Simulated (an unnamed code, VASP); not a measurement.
# GeH2C in VASP and in the unnamed code

```
C Ge H
1.0
     3.25251    0.00000    0.00000
    -1.62626    2.81676    0.00000
     0.00000    0.00000   24.02438
C Ge H
2 2 4
Direct
  0.33333 0.66667 0.27724
  0.33333 0.66667 0.52750
  0.66667 0.33333 0.25169
  0.66667 0.33333 0.50194
  0.33333 0.66667 0.32310
  0.66667 0.33333 0.18731
  0.33333 0.66667 0.57335
  0.66667 0.33333 0.43756
```

Alike in both runs: task single point; functional PBE; dispersion D3(BJ); k mesh 9 × 9 × 1; occupations gaussian, width 0.05 eV; no spin polarisation.

```csv
,VASP,unnamed code
version,VASP 6.6.1,unnamed code
potentials or method,"VASP PAW PBE potentials, release 64 (C, Ge_d, H)","scalar-relativistic, plane waves, PAW"
plane-wave cutoff (eV),520,420
valence electrons in the cell,40,40
```

The unnamed code gave:

* gap on the k mesh at the Fermi level (eV): 1.97
* least direct gap on the mesh (eV): 1.97
* rms of the force components (eV/Å): 0.008

**Question.** What did VASP give for the same quantities?

**Answer.** gap on the k mesh at the Fermi level (eV): 1.98; least direct gap on the mesh (eV): 1.98; rms of the force components (eV/Å): 0.018.

The functional is the same, so the differences come from potentials, cutoffs and numerics.

Cost of the runs:

|  | VASP | unnamed code |
| --- | --- | --- |
| wall time | not given | 4.5 s |
| run on | 1 core | 1 thread |
| processor | Intel Xeon 6975P-C (Granite Rapids) | Intel Xeon 6975P-C (Granite Rapids) |
| launch command | `mpirun -np 1 vasp_std > vasp.out` | `dft run input.yaml --threads 1 --pin off --max-ram 3072MiB --backend cpu --events-out ev --progress --plain --runs-dir out` |

Each time is that of a single run on a shared host, so it is rough. A time includes anything else that the run computed. The unnamed code was a development build.
